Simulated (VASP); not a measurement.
# Zn₄Cu₄C: nudged elastic band

Zn₄Cu₄C, defect, 9 atoms in the cell. PBE, nudged elastic band; PAW potentials Zn, Cu, C (PBE set).

Path: an interstitial C atom hops to the next site of its kind; Moving images: 3; Length of the hop (Å): 1.041.

## Input

INCAR.step1:
```
ALGO = Normal
EDIFF = 1E-6
EDIFFG = -0.02
ENCUT = 400
IBRION = 2
ISIF = 2
ISMEAR = 1
KPAR = 6
LASPH = T
LCHARG = F
LREAL = F
LWAVE = F
NELM = 100
NSW = 100
POTIM = 0.5
PREC = Normal
SIGMA = 0.1
```

INCAR.step3:
```
ALGO = Normal
EDIFF = 1E-6
EDIFFG = -0.05
ENCUT = 400
IBRION = 1
IMAGES = 3
ISMEAR = 1
KPAR = 2
LASPH = T
LCHARG = F
LREAL = F
LWAVE = F
NELM = 100
NSW = 100
POTIM = 0.3
PREC = Normal
SIGMA = 0.1
SPRING = -5
```

KPOINTS:
```
k-points
0
Gamma
  5 5 5
```

00/POSCAR:
```
Zn4Cu4C
1.0
   -2.9450000000      2.9450000000      2.9450000000
    2.9450000000     -2.9450000000      2.9450000000
    2.9450000000      2.9450000000     -2.9450000000
Zn Cu C
4 4 1
Direct
    0.4772350918      0.5527415926      0.5299766844
    0.0316308270      0.0363197318      0.5679505588
    0.0316308270      0.4636802682      0.9953110952
    0.4772350918      0.9472584074      0.9244934992
    0.9812255026      0.9432517476      0.0379737550
    0.5947220074      0.5567482524      0.0379737550
    0.5002845004      0.0358091192      0.4644753812
    0.9286662620      0.4641908808      0.4644753812
    0.3523698899      0.2500000000      0.1023698899
```

01/POSCAR:
```
Zn4Cu4C
1.0
   -2.9450000000      2.9450000000      2.9450000000
    2.9450000000     -2.9450000000      2.9450000000
    2.9450000000      2.9450000000     -2.9450000000
Zn Cu C
4 4 1
Direct
    0.4764703186      0.5516697716      0.5344543000
    0.0354155715      0.0327682743      0.5406537802
    0.0354125026      0.4947620773      1.0026449067
    0.4764666314      0.9420161303      0.9247979654
    0.9623163723      0.9596996323      0.0025117137
    0.5694951828      0.5372976758      0.0321043602
    0.5246417555      0.0395157925      0.4852187517
    0.9315756280      0.4698162676      0.4618634086
    0.3632060374      0.2224543783      0.1407508136
```

02/POSCAR:
```
Zn4Cu4C
1.0
   -2.9450000000      2.9450000000      2.9450000000
    2.9450000000     -2.9450000000      2.9450000000
    2.9450000000      2.9450000000     -2.9450000000
Zn Cu C
4 4 1
Direct
    0.4754579871      0.5499895532      0.5366119853
    0.0354660293      0.0271473165      0.5164646658
    0.0354618510      0.5190008844      1.0083148077
    0.4754516174      0.9388456762      0.9254645803
    0.9510080761      0.9861625948     -0.0353071441
    0.5482432665      0.5198538778      0.0282581564
    0.5513318675      0.0428335279      0.5086301633
    0.9332200326      0.4738456700      0.4595255927
    0.3693592726      0.1923208992      0.1770371926
```

03/POSCAR:
```
Zn4Cu4C
1.0
   -2.9450000000      2.9450000000      2.9450000000
    2.9450000000     -2.9450000000      2.9450000000
    2.9450000000      2.9450000000     -2.9450000000
Zn Cu C
4 4 1
Direct
    0.4764772387      0.5483107313      0.5378286724
    0.0354183349      0.0168993402      0.4816883910
    0.0354217830      0.5537335388      1.0185198829
    0.4764735606      0.9386458330      0.9281667896
    0.9623512384      1.0169726810     -0.0547255665
    0.5243885457      0.4989044782      0.0255850176
    0.5697265145      0.0460356179      0.5235895292
    0.9315746068      0.4757871704      0.4558905587
    0.3631681773      0.1547106092      0.2084567251
```

04/POSCAR:
```
Zn4Cu4C
1.0
   -2.9450000000      2.9450000000      2.9450000000
    2.9450000000     -2.9450000000      2.9450000000
    2.9450000000      2.9450000000     -2.9450000000
Zn Cu C
4 4 1
Direct
    0.4772347127      0.5438654521      0.5388529616
    0.0316310381      0.0092004284      0.4497916125
    0.0316310381      0.5818394255      1.0224306097
    0.4772347127      0.9383817512      0.9333692607
    0.9812249943      1.0518623158     -0.0706373214
    0.5002851295      0.4783644972      0.0219206323
    0.5947218594      0.0518623158      0.5428595436
    0.9286660871      0.4783644972      0.4503015899
    0.3523704281      0.1162593170      0.2361111111
```

POSCAR.step1:
```
Zn4Cu4C
1.0
   -2.9450000000      2.9450000000      2.9450000000
    2.9450000000     -2.9450000000      2.9450000000
    2.9450000000      2.9450000000     -2.9450000000
Zn Cu C
4 4 1
Direct
    0.5000000000      0.5000000000      0.5000000000
    0.0000000000      0.0000000000      0.5000000000
    0.0000000000      0.5000000000      0.0000000000
    0.5000000000      0.0000000000      0.0000000000
    0.0000000000      0.0000000000      0.0000000000
    0.5000000000      0.5000000000      0.0000000000
    0.5000000000      0.0000000000      0.5000000000
    0.0000000000      0.5000000000      0.5000000000
    0.3750000000      0.2500000000      0.1250000000
```

POSCAR.step2:
```
Zn4Cu4C
1.0
   -2.9450000000      2.9450000000      2.9450000000
    2.9450000000     -2.9450000000      2.9450000000
    2.9450000000      2.9450000000     -2.9450000000
Zn Cu C
4 4 1
Direct
    0.5000000000      0.5000000000      0.5000000000
    0.0000000000      0.0000000000      0.5000000000
    0.0000000000      0.5000000000      0.0000000000
    0.5000000000      0.0000000000      0.0000000000
    0.0000000000      0.0000000000      0.0000000000
    0.5000000000      0.5000000000      0.0000000000
    0.5000000000      0.0000000000      0.5000000000
    0.0000000000      0.5000000000      0.5000000000
    0.3750000000      0.1250000000      0.2500000000
```

Commands (each step's output is kept before the next begins):
```
cat potpaw_PBE.64/Zn/POTCAR potpaw_PBE.64/Cu/POTCAR potpaw_PBE.64/C/POTCAR > POTCAR
cp INCAR.step1 INCAR
cp POSCAR.step1 POSCAR
mpirun -np 6 vasp_std > vasp.out
cp POSCAR.step2 POSCAR
mpirun -np 6 vasp_std > vasp.out
# 00 and 04 hold the relaxed ends; the images between are interpolated (pair-distance (IDPP))
cp INCAR.step3 INCAR
mpirun -np 6 vasp_std > vasp.out
```

## Result

- Barrier (eV): 0.140
- Barrier of the reverse step (eV): 0.140
- Energy of the second end over the first (eV): 0.000
- Top of the path (share of its length): 0.50
- Length of the path (Å): 2.25
- Steps of the band: 18
- Ionic steps, all stages: 72
- Electronic steps, all stages: 915

Energy along the relaxed band:

| Image | Distance along the path (Å) | Energy above the first end (eV) | Slope along the path (eV/Å) | Largest force across the path (eV/Å) |
|---|---|---|---|---|
| 0 | 0.000 | 0.000 | relaxed end |  |
| 1 | 0.563 | 0.035 | 0.124 | 0.044 |
| 2 | 1.125 | 0.140 | 0.003 | 0.034 |
| 3 | 1.688 | 0.035 | -0.123 | 0.041 |
| 4 | 2.252 | 0.000 | relaxed end |  |

The two ends have the same energy within 0.01 eV.

Limits: the cell holds 9 atoms, so the vacancy or interstitial meets its own images and the barrier isn't that of a lone defect.

VASP 6.6.1 took 1633 s on 6 cores (Intel Xeon Platinum 8488C (Sapphire Rapids)), a shared host.
